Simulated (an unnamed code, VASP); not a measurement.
# Cross-check of Mo10N (N/Mo(100)) between VASP and the unnamed code, part 2 of 3

One calculation is typed for both programs; each brings its own data sets. How far apart do they land? Of the first pair: The structure shown is the start of the unnamed-code relaxation below; VASP solves that cell, so the two are compared at the walk's first step.

VASP 6.6.1 and the unnamed code.

So far: Starting point; the unnamed code: relaxation, PBEsol.

**3. VASP: single point, PBEsol, start cell, pair 1**

Level of this step: PBEsol, no spin polarisation; plane waves and PAW (Mo_sv, N) (VASP).

The same cell, functional, mesh and smearing now go to VASP, with its own data sets.

Lines of VASP's logs that name or quote its potential files are left out.

INCAR

```
SYSTEM = Mo10N
PREC = Accurate
ENCUT = 520
EDIFF = 1E-06
NELM = 120
ISMEAR = -1
SIGMA = 0.1
LREAL = .FALSE.
ALGO = Normal
GGA = PS
NBANDS = 179
LASPH = .TRUE.
LORBIT = 11
LWAVE = .FALSE.
LCHARG = .FALSE.
ISIF = 2
LDIPOL = .TRUE.
IDIPOL = 3
DIPOL = 0.5 0.5 0.506
LVHAR = .TRUE.
GGA_COMPAT = .FALSE.
NELMDL = -8
KPAR = 4
```

POSCAR

```
Mo10N
1.0
    6.3000000000      0.0000000000      0.0000000000
    0.0000000000      6.3000000000      0.0000000000
    0.0000000000      0.0000000000     24.5534437742
Mo N
20 2
Direct
    0.0000000000      0.0000000000      0.3665473602
    0.2500000000      0.2500000000      0.4306931483
    0.0000000000      0.0000000000      0.4921301106
    0.2500000000      0.2500000000      0.5582348906
    0.0000000000      0.0000000000      0.6130889067
    0.0000000000      0.5000000000      0.3665473602
    0.2500000000      0.7500000000      0.4306931483
    0.0000000000      0.5000000000      0.4921301106
    0.2500000000      0.7500000000      0.5582348906
    0.0000000000      0.5000000000      0.6130889067
    0.5000000000      0.0000000000      0.3665473602
    0.7500000000      0.2500000000      0.4306931483
    0.5000000000      0.0000000000      0.4921301106
    0.7500000000      0.2500000000      0.5582348906
    0.5000000000      0.0000000000      0.6130889067
    0.5000000000      0.5000000000      0.3665473602
    0.7500000000      0.7500000000      0.4306931483
    0.5000000000      0.5000000000      0.4921301106
    0.7500000000      0.7500000000      0.5582348906
    0.5000000000      0.5000000000      0.6130889067
    0.2500000000      0.2500000000      0.6334526490
    0.7500000000      0.7500000000      0.6334526490
```

KPOINTS

```
Automatic mesh
0
Gamma
5 5 1
0 0 0
```

Potentials, in the order of the species: Mo_sv and N (PBE family, release 64).

Started as:

```bash
$ mpirun -np 4 vasp_std
```

Numbers of over 12 decimals in the logs are rounded to 6 here.

The log of the run:

```text
[banner, memory and clock lines left out]
running    4 mpi-ranks, on    1 nodes
 distrk:  each k-point on    1 cores,    4 groups
 distr:  one band on    1 cores,    1 groups

 POSCAR found type information on POSCAR MoN
 POSCAR found :  2 types and      22 ions
|                                                                             |
|               ----> ADVICE to this user running VASP <----                  |
|                                                                             |
|     You have a (more or less) 'large supercell' and for larger cells it     |
|     might be more efficient to use real-space projection operators.         |
|     Therefore, try LREAL= Auto in the INCAR file.                           |
|     Mind: For very accurate calculation, you might also keep the            |
|     reciprocal projection scheme (i.e. LREAL=.FALSE.).                      |
|                                                                             |

|                                                                             |
|               ----> ADVICE to this user running VASP <----                  |
|                                                                             |
|     You enforced a specific xc type in the INCAR file but a different       |
|     [... a line on the potential file left out ...]
|     I HOPE YOU KNOW WHAT YOU ARE DOING!                                     |
|                                                                             |

 LDA part: xc-table for (Slater+PW92), standard interpolation
 POSCAR, INCAR and KPOINTS ok, starting setup
 FFT: planning ... GRIDC
 FFT: planning ... GRID_SOFT
 FFT: planning ... GRID
 WAVECAR not read
 entering main loop
       N       E                     dE             d eps       ncg     rms          rms(c)
DAV:   1     0.315187551908E+04    0.31519E+04   -0.18217E+05  2740   0.146E+03
DAV:   2    -0.128313955553E+03   -0.32802E+04   -0.31880E+04  2471   0.445E+02
DAV:   3    -0.258671922937E+03   -0.13036E+03   -0.12540E+03  2856   0.781E+01
DAV:   4    -0.263749978557E+03   -0.50781E+01   -0.49366E+01  2768   0.116E+01
DAV:   5    -0.264001038127E+03   -0.25106E+00   -0.24834E+00  2904   0.208E+00
DAV:   6    -0.264014082622E+03   -0.13044E-01   -0.12952E-01  2824   0.370E-01
DAV:   7    -0.264014877338E+03   -0.79472E-03   -0.79184E-03  2672   0.760E-02
DAV:   8    -0.264014932811E+03   -0.55474E-04   -0.55327E-04  2472   0.169E-02    0.765E+01
DAV:   9    -0.315258999648E+03   -0.51244E+02   -0.28291E+02  2920   0.443E+01    0.581E+01
DAV:  10    -0.567552239885E+03   -0.25229E+03   -0.29894E+03  2892   0.756E+01    0.953E+01
DAV:  11    -0.308582266505E+03    0.25897E+03   -0.45395E+02  2762   0.483E+01    0.462E+01
DAV:  12    -0.241435962857E+03    0.67146E+02   -0.30818E+02  2912   0.289E+01    0.182E+01
DAV:  13    -0.240345891210E+03    0.10901E+01   -0.70964E+01  2824   0.139E+01    0.140E+01
DAV:  14    -0.239758968274E+03    0.58692E+00   -0.11902E+01  2824   0.864E+00    0.120E+01
[...]
DAV:  35    -0.238127573284E+03    0.20780E-03   -0.47589E-04  2888   0.612E-02    0.224E-01
DAV:  36    -0.238127534160E+03    0.39124E-04   -0.13020E-04  2760   0.320E-02    0.139E-01
DAV:  37    -0.238127566201E+03   -0.32041E-04   -0.60276E-05  2736   0.211E-02    0.879E-02
DAV:  38    -0.238127576040E+03   -0.98390E-05   -0.49236E-05  2664   0.203E-02    0.402E-02
DAV:  39    -0.238127586456E+03   -0.10416E-04   -0.11414E-05  2320   0.853E-03    0.186E-02
DAV:  40    -0.238127595292E+03   -0.88363E-05   -0.15298E-06  1664   0.281E-03    0.134E-02
DAV:  41    -0.238127597646E+03   -0.23532E-05   -0.53507E-07  1632   0.145E-03    0.125E-02
DAV:  42    -0.238127598025E+03   -0.37952E-06   -0.10831E-06  1672   0.291E-03
   1 F= -.23812760E+03 E0= -.23777705E+03  d E =-.701100E+00
```

OUTCAR, selected parts (step 3):

```text
ion  position               nearest neighbor table
   1  0.000  0.000  0.367-   2 2.73   7 2.73  12 2.73  17 2.73   3 3.08   6 3.15  11 3.15   6 3.15
                            11 3.15
   2  0.250  0.250  0.431-   3 2.69   8 2.69  13 2.69  18 2.69  11 2.73   6 2.73  16 2.73   1 2.73
                             4 3.13  12 3.15   7 3.15   7 3.15  12 3.15
   3  0.000  0.000  0.492-   2 2.69   7 2.69  12 2.69  17 2.69   4 2.76  14 2.76   9 2.76  19 2.76
                             5 2.97   1 3.08  13 3.15   8 3.15   8 3.15  13 3.15
   4  0.250  0.250  0.558-  21 1.85  10 2.60  15 2.60  20 2.60   5 2.60   8 2.76  18 2.76   3 2.76
                            13 2.76   2 3.13   9 3.15  14 3.15   9 3.15  14 3.15
   5  0.000  0.000  0.613-  21 2.28  22 2.28  14 2.60  19 2.60   4 2.60   9 2.60   3 2.97  15 3.15
                            10 3.15  10 3.15  15 3.15
   6  0.000  0.500  0.367-   2 2.73   7 2.73  12 2.73  17 2.73   8 3.08  16 3.15   1 3.15   1 3.15
                            16 3.15
   7  0.250  0.750  0.431-   3 2.69   8 2.69  13 2.69  18 2.69  11 2.73   6 2.73  16 2.73   1 2.73
                             9 3.13  17 3.15   2 3.15   2 3.15  17 3.15
   8  0.000  0.500  0.492-   2 2.69   7 2.69  12 2.69  17 2.69   4 2.76  14 2.76   9 2.76  19 2.76
                            10 2.97   6 3.08  18 3.15   3 3.15   3 3.15  18 3.15
   9  0.250  0.750  0.558-   5 2.60  10 2.60  15 2.60  20 2.60  13 2.76   8 2.76  18 2.76   3 2.76
                             7 3.13  19 3.15   4 3.15   4 3.15  19 3.15
  10  0.000  0.500  0.613-  21 2.28  22 2.28  14 2.60  19 2.60   4 2.60   9 2.60   8 2.97   5 3.15
                            20 3.15   5 3.15  20 3.15
  11  0.500  0.000  0.367-   2 2.73   7 2.73  12 2.73  17 2.73  13 3.08  16 3.15   1 3.15  16 3.15
                             1 3.15
  12  0.750  0.250  0.431-   3 2.69   8 2.69  13 2.69  18 2.69  11 2.73   6 2.73  16 2.73   1 2.73
                            14 3.13  17 3.15   2 3.15  17 3.15   2 3.15
  13  0.500  0.000  0.492-   2 2.69   7 2.69  12 2.69  17 2.69   4 2.76  14 2.76   9 2.76  19 2.76
                            15 2.97  11 3.08  18 3.15   3 3.15  18 3.15   3 3.15
  14  0.750  0.250  0.558-   5 2.60  10 2.60  15 2.60  20 2.60  13 2.76   8 2.76  18 2.76   3 2.76
                            12 3.13  19 3.15   4 3.15  19 3.15   4 3.15
  15  0.500  0.000  0.613-  21 2.28  22 2.28  14 2.60  19 2.60   4 2.60   9 2.60  13 2.97   5 3.15
                            20 3.15  20 3.15   5 3.15
  16  0.500  0.500  0.367-   2 2.73   7 2.73  12 2.73  17 2.73  18 3.08  11 3.15   6 3.15  11 3.15
                             6 3.15
  17  0.750  0.750  0.431-   3 2.69   8 2.69  13 2.69  18 2.69  11 2.73   6 2.73  16 2.73   1 2.73
                            19 3.13   7 3.15  12 3.15  12 3.15   7 3.15
  18  0.500  0.500  0.492-   2 2.69   7 2.69  12 2.69  17 2.69   4 2.76  14 2.76   9 2.76  19 2.76
                            20 2.97  16 3.08  13 3.15   8 3.15  13 3.15   8 3.15
  19  0.750  0.750  0.558-  22 1.85  10 2.60  15 2.60  20 2.60   5 2.60   8 2.76  18 2.76   3 2.76
                            13 2.76  17 3.13  14 3.15   9 3.15  14 3.15   9 3.15
  20  0.500  0.500  0.613-  21 2.28  22 2.28  14 2.60  19 2.60   4 2.60   9 2.60  18 2.97  10 3.15
                            15 3.15  15 3.15  10 3.15
  21  0.250  0.250  0.633-   4 1.85   5 2.28  10 2.28  15 2.28  20 2.28
  22  0.750  0.750  0.633-  19 1.85  10 2.28  15 2.28   5 2.28  20 2.28

  LATTYP: Found a simple tetragonal cell.
 ALAT       =     6.3000000000
 C/A-ratio  =     3.8973720277

 Subroutine GETGRP returns: Found  8 space group operations
 (whereof  4 operations were pure point group operations)

The static configuration has the point symmetry C_2v.
 The point group associated with its full space group is C_4v.

 Found      6 irreducible k-points:

   k-points           NKPTS =      6   k-points in BZ     NKDIM =      6   number of bands    NBANDS=    179

   dimension x,y,z NGX =    48 NGY =   48 NGZ =  192
   dimension x,y,z NGXF=    96 NGYF=   96 NGZF=  384

   ENCUT  =  520.0 eV  38.22 Ry    6.18 a.u.  11.71 11.71 45.65*2*pi/ulx,y,z

   NELECT =     290.0000    total number of electrons

 k-points in reciprocal lattice and weights: Automatic mesh
   0.00000000  0.00000000  0.00000000       0.040
   0.20000000  0.00000000  0.00000000       0.160
   0.40000000  0.00000000  0.00000000       0.160
   0.20000000  0.20000000  0.00000000       0.160
   0.40000000  0.20000000  0.00000000       0.320
   0.40000000  0.40000000  0.00000000       0.160

 dipolmoment           0.000000      0.000000     -0.013977 electrons x Angstroem

 average (electrostatic) potential at core
       1 -79.8469       2 -79.9532       3 -80.0125       4 -79.8815       5 -80.1452
       6 -79.8469       7 -79.9235       8 -80.0125       9 -80.0268      10 -80.1452
      11 -79.8469      12 -79.9235      13 -80.0125      14 -80.0268      15 -80.1452
      16 -79.8469      17 -79.9532      18 -80.0125      19 -79.8815      20 -80.1452
      21 -68.1834      22 -68.1834

 E-fermi :   1.4549

 k-point     1 :       0.0000    0.0000    0.0000
  band No.  band energies     occupation
    ...
    142       1.1528      1.90707
    143       1.2299      1.80931
    144       1.2299      1.80931
    145       1.3884      1.32091
    146       1.5241      0.66731
    147       1.8672      0.03188
    148       2.1060      0.00297
    149       2.1357      0.00221
    150       2.1357      0.00221
    151       2.4553      0.00009
    ...

 k-point     2 :       0.2000    0.0000    0.0000
  band No.  band energies     occupation
    ...
    142       1.4088      1.22655
    143       1.4220      1.16313
    144       1.4867      0.84271
    145       1.5368      0.61217
    146       1.5628      0.50769
    147       1.6441      0.26218
    148       1.8635      0.03308
    149       1.9839      0.01004
    150       2.0491      0.00524
    151       2.0712      0.00421
    ...

 k-point     3 :       0.4000    0.0000    0.0000
  band No.  band energies     occupation
    ...
    140       0.8486      1.99536
    141       0.8489      1.99534
    142       1.0477      1.96648
    143       1.1984      1.85715
    144       1.5011      0.77334
    145       1.5790      0.44874
    146       1.5945      0.39716
    147       1.8399      0.04168
    148       1.8647      0.03267
    149       1.8697      0.03111
    ...

  Total      -29.7135959    -29.7135959     15.7008373     -0.0000000      0.0000000      0.0000000
  in kB      -48.8508677    -48.8508677     25.8130833     -0.0000000      0.0000000      0.0000000
  external PRESSURE =     -23.9628841 kB  Pullay stress =       0.0000000 kB

  energy-cutoff  :      520.00
  volume of cell :      974.53
      direct lattice vectors                 reciprocal lattice vectors
     6.300000000  0.000000000  0.000000000     0.158730159  0.000000000  0.000000000
     0.000000000  6.300000000  0.000000000     0.000000000  0.158730159  0.000000000
     0.000000000  0.000000000 24.553443774     0.000000000  0.000000000  0.040727484

 POSITION                                       TOTAL-FORCE (eV/Angst)
 -----------------------------------------------------------------------------------
      0.00000      0.00000      9.00000        -0.000000      0.000000      1.419875
      1.57500      1.57500     10.57500         0.000000      0.000000     -1.690301
      0.00000      0.00000     12.08349         0.000000      0.000000     -0.186228
      1.57500      1.57500     13.70659         0.000000      0.000000     -6.351387
      0.00000      0.00000     15.05344         0.000000      0.000000      2.621160
      0.00000      3.15000      9.00000        -0.000000     -0.000000      1.419875
      1.57500      4.72500     10.57500         0.000000      0.000000     -1.162795
      0.00000      3.15000     12.08349        -0.000000     -0.000000     -0.186228
      1.57500      4.72500     13.70659         0.000000      0.000000     -1.060227
      0.00000      3.15000     15.05344         0.000000      0.000000      2.621160
      3.15000      0.00000      9.00000         0.000000      0.000000      1.419875
      4.72500      1.57500     10.57500        -0.000000     -0.000000     -1.162795
      3.15000      0.00000     12.08349         0.000000      0.000000     -0.186228
      4.72500      1.57500     13.70659        -0.000000      0.000000     -1.060227
      3.15000      0.00000     15.05344        -0.000000      0.000000      2.621160
      3.15000      3.15000      9.00000         0.000000     -0.000000      1.419875
      4.72500      4.72500     10.57500         0.000000      0.000000     -1.690301
      3.15000      3.15000     12.08349        -0.000000      0.000000     -0.186228
      4.72500      4.72500     13.70659         0.000000      0.000000     -6.351387
      3.15000      3.15000     15.05344         0.000000     -0.000000      2.621160
      1.57500      1.57500     15.55344         0.000000     -0.000000      2.555096
      4.72500      4.72500     15.55344        -0.000000      0.000000      2.555096
 -----------------------------------------------------------------------------------
    total drift:                                0.000000      0.000000     -0.000675

  FREE ENERGIE OF THE ION-ELECTRON SYSTEM (eV)
  ---------------------------------------------------
  free  energy   TOTEN  =      -238.1275980251 eV

  energy  without entropy=     -237.4264983865  energy(sigma->0) =     -237.77704821

 vacuum level on the upper side and lower side of the slab         5.467         5.530

 total charge
# of ion       s       p       d       tot
------------------------------------------
    1        2.344   6.069   3.899  12.312
    2        2.395   6.201   3.924  12.520
    3        2.383   6.210   3.935  12.528
    4        2.415   6.277   4.206  12.898
    5        2.336   6.137   4.013  12.486
    6        2.344   6.069   3.899  12.312
    7        2.390   6.200   3.934  12.524
    8        2.383   6.210   3.935  12.528
    9        2.406   6.225   3.967  12.598
   10        2.336   6.137   4.013  12.486
   11        2.344   6.069   3.899  12.312
   12        2.390   6.200   3.934  12.524
   13        2.383   6.210   3.935  12.528
   14        2.406   6.225   3.967  12.598
   15        2.336   6.137   4.013  12.486
   16        2.344   6.069   3.899  12.312
   17        2.395   6.201   3.924  12.520
   18        2.383   6.210   3.935  12.528
   19        2.415   6.277   4.206  12.898
   20        2.336   6.137   4.013  12.486
   21        1.257   2.393   0.000   3.650
   22        1.257   2.393   0.000   3.650
--------------------------------------------------
tot         49.977 128.260  79.447 257.684

[... 3 further parts left out ...]
```

This run has no spin polarisation, so a moment on Mo, if there is one, isn't seen.

**4. Comparison**

Known differences besides the potentials themselves: the cutoff is 420 eV in the unnamed code and 520 eV in VASP; the unnamed code makes its cores anew for this functional, VASP keeps those of its PBE data sets. Total energies have different zeros and are not compared.

Forces on 7 of the 22 atoms, those with the largest forces and the largest differences (eV/Å; atoms numbered as in POSCAR):

```
atom       unnamed x, y, z          VASP x, y, z
 Mo4  0.000, 0.000, -6.270  0.000, 0.000, -6.351
 Mo5   0.000, 0.000, 2.576   0.000, 0.000, 2.621
Mo10   0.000, 0.000, 2.576   0.000, 0.000, 2.621
Mo15   0.000, 0.000, 2.576   0.000, 0.000, 2.621
Mo19  0.000, 0.000, -6.270  0.000, 0.000, -6.351
Mo20   0.000, 0.000, 2.576   0.000, 0.000, 2.621
 N21   0.000, 0.000, 2.488   0.000, 0.000, 2.555
```

The forces differ by 22 meV/Å r.m.s., which is 1.5 % of the r.m.s. force of 1.457 eV/Å (both taken over all components). Where the cell holds vacuum, a pressure given here is an average over it and none of the material.

**5. The unnamed code: relaxation, PBEsol**

This run makes the geometry at which the two programs are then compared.

The structure compared here is the end of the unnamed-code relaxation.

This is the run of step 2 again, met here at its other cell.

(Continued in part 3 of 3.)

[Lines on the potential files, build, host, timing and source positions are cut from VASP's logs without a mark.]

[Logs are printed without paths, hosts, clocks, repeated set-up lines and the standing remarks that a program may print on its own settings, such as how far it seeks lower states.]

[Hosts, paths, dates, database ids (printed as entryN), source tags and the programs' standing remarks are cut or masked in the printed files.]

[VASP runs that did not converge can be left out without a line of their own.]
